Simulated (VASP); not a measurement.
A convergence study with VASP on Be (space group no. 194 when undisturbed): a few settings are varied, all else stays as given below, so the limit is that of these other settings. One atom is moved off its site, so that forces are finite.

```xyz
2
Lattice="1.1393 -1.9733 0.0000 1.1393 1.9733 0.0000 0.0000 0.0000 3.5621" Properties=species:S:1:pos:R:3 pbc="T T T"
Be     1.1393     0.6578     0.9405
Be     1.1393    -0.6578     2.6716
```

These are PBE GGA, VASP's PBE PAW potentials (set 64) (plane waves; VASP) values and carry that method's errors. The last row used: 300 eV cut-off, 16×16×9 Γ-centred mesh, Fermi-Dirac smearing of 0.10 eV, potentials Be.

```
setting      E (eV/atom)  pressure (GPa)  largest force (eV/Å)  irreducible k-points
-----------  -----------  --------------  --------------------  --------------------
NBANDS = 2           ___             ___                   ___                   234
NBANDS = 3       -3.7623           -1.01                 0.396                   234
NBANDS = 4       -3.7623           -1.01                 0.396                   234
NBANDS = 5       -3.7623           -1.01                 0.396                   234
NBANDS = 6       -3.7623           -1.01                 0.396                   234
NBANDS = 8       -3.7623           -1.02                 0.396                   234
NBANDS = 12      -3.7623           -1.02                 0.396                   234
NBANDS = 18      -3.7623           -1.02                 0.396                   234
NBANDS = 34      -3.7623           -1.02                 0.396                   234
```

Some entries are withheld; supply them.

- NBANDS = 2, E (eV/atom): -3.7442
- NBANDS = 2, pressure (GPa): -0.90
- NBANDS = 2, largest force (eV/Å): 0.409

VASP warned of too few bands at NBANDS = 2; NBANDS = 3.

Left out are rungs that failed or repeat a setting and relaxations that didn't move; long series are thinned to 24 rows.

The structure is a typed Be crystal (space group no. 194). The cell was not relaxed at this level, it is distorted from the ideal structure.
